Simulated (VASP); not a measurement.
All values below come from PBE GGA, VASP's PBE PAW potentials (set 64) (plane waves; VASP 6.6.1).

VASP input:

### POSCAR
```
Ga37P35
1.0
 11.7030161666   0.0000000000   0.0000000000
 -5.8515080833  10.1351089425   0.0000000000
  0.0000000000   0.0000000000  12.8542511904
Ga P
37 35
Cart
  1.9505007439   1.1261220897   3.2138841539
 -0.0000000000   2.2522441794   0.0003213563
  1.9505007439   1.1261220897   9.6410097491
 -0.0000000000   2.2522441794   6.4274469515
 -0.0000000000   4.5044883588   3.2138841539
 -1.9505065954   5.6306205837   0.0003213563
 -0.0000000000   4.5044883588   9.6410097491
 -1.9505065954   5.6306205837   6.4274469515
 -1.9505065954   7.8828647631   3.2138841539
 -3.9010073394   9.0089868528   0.0003213563
 -1.9505065954   7.8828647631   9.6410097491
 -3.9010073394   9.0089868528   6.4274469515
  5.8515139348   1.1261220897   3.2138841539
  3.9010014879   2.2522441794   0.0003213563
  5.8515139348   1.1261220897   9.6410097491
  3.8645114835   2.2140956294   6.3952727608
  3.9160866757   4.4679411560   3.2109662389
  1.9504948924   5.6306205837   0.0003213563
  3.9060513393   4.5307686963   5.6221409687
  3.9010131909   4.5044883588   9.6410097491
  1.9672711661   5.6201510161   6.3876116270
  1.9505065954   7.8828647631   3.2138841539
 -0.0000058515   9.0089868528   0.0003213563
  1.9505065954   7.8828647631   9.6410097491
 -0.0000058515   9.0089868528   6.4274469515
  9.7525154227   1.1261220897   3.2138841539
  7.8020146787   2.2522441794   0.0003213563
  9.7525154227   1.1261220897   9.6410097491
  7.8020146787   2.2522441794   6.4274469515
  7.8020146787   4.5044883588   3.2138841539
  5.8515080833   5.6306205837   0.0003213563
  7.8020146787   4.5044883588   9.6410097491
  5.8427366727   5.6488536446   6.4604823770
  5.8515080833   7.8828647631   3.2138841539
  3.9010073394   9.0089868528   0.0003213563
  5.8515080833   7.8828647631   9.6410097491
  3.9010073394   9.0089868528   6.4274469515
  1.9505007439   1.1261220897   5.6169864139
 -0.0000000000   2.2522441794   2.4034236163
  1.9505007439   1.1261220897  12.0441120091
 -0.0000000000   2.2522441794   8.8305492115
 -0.0000000000   4.5044883588   5.6169864139
 -1.9505065954   5.6306205837   2.4034236163
 -0.0000000000   4.5044883588  12.0441120091
 -1.9505065954   5.6306205837   8.8305492115
 -1.9505065954   7.8828647631   5.6169864139
 -3.9010073394   9.0089868528   2.4034236163
 -1.9505065954   7.8828647631  12.0441120091
 -3.9010073394   9.0089868528   8.8305492115
  5.8515139348   1.1261220897   5.6169864139
  3.9010014879   2.2522441794   2.4034236163
  5.8515139348   1.1261220897  12.0441120091
  3.9010014879   2.2522441794   8.8305492115
  1.9504948924   5.6306205837   2.4034236163
  3.9010131909   4.5044883588  12.0441120091
  1.9504948924   5.6306205837   8.8305492115
  1.9505065954   7.8828647631   5.6169864139
 -0.0000058515   9.0089868528   2.4034236163
  1.9505065954   7.8828647631  12.0441120091
 -0.0000058515   9.0089868528   8.8305492115
  9.7525154227   1.1261220897   5.6169864139
  7.8020146787   2.2522441794   2.4034236163
  9.7525154227   1.1261220897  12.0441120091
  7.8020146787   2.2522441794   8.8305492115
  7.8020146787   4.5044883588   5.6169864139
  5.8515080833   5.6306205837   2.4034236163
  7.8020146787   4.5044883588  12.0441120091
  5.8515080833   5.6306205837   8.8305492115
  5.8515080833   7.8828647631   5.6169864139
  3.9010073394   9.0089868528   2.4034236163
  5.8515080833   7.8828647631  12.0441120091
  3.9010073394   9.0089868528   8.8305492115
```

### KPOINTS
```
Automatic
0
G
1 1 1
```

INCAR:
```
ALGO = Fast
EDIFF = 1E-5
EDIFFG = -0.03
ENCUT = 400
GGA = PE
IBRION = 2
ISIF = 2
ISMEAR = 0
ISYM = 0
LASPH = .True.
LCHARG = .False.
LMAXMIX = 4
LREAL = Auto
LWAVE = .False.
NELM = 100
NELMIN = 4
NSW = 60
PREC = Normal
SIGMA = 0.05
SYSTEM = Ga37P35
```

POTCAR, in this order: Ga P (PBE.64 set). Program: vasp_gam.

Task: What will the output report for the largest plane-wave count and the FFT grid (NGX, NGY, NGZ)?

Result: 
```
Property                                       Value
--------------------------------------  ------------
largest plane-wave count                       13818
FFT grid (NGX, NGY, NGZ)                60 × 60 × 64
```

The cell is a supercell with a defect, built from a database entry that may be metastable or hypothetical: Ga_P. The run is not spin-polarised, so no state with unpaired spins was tried.
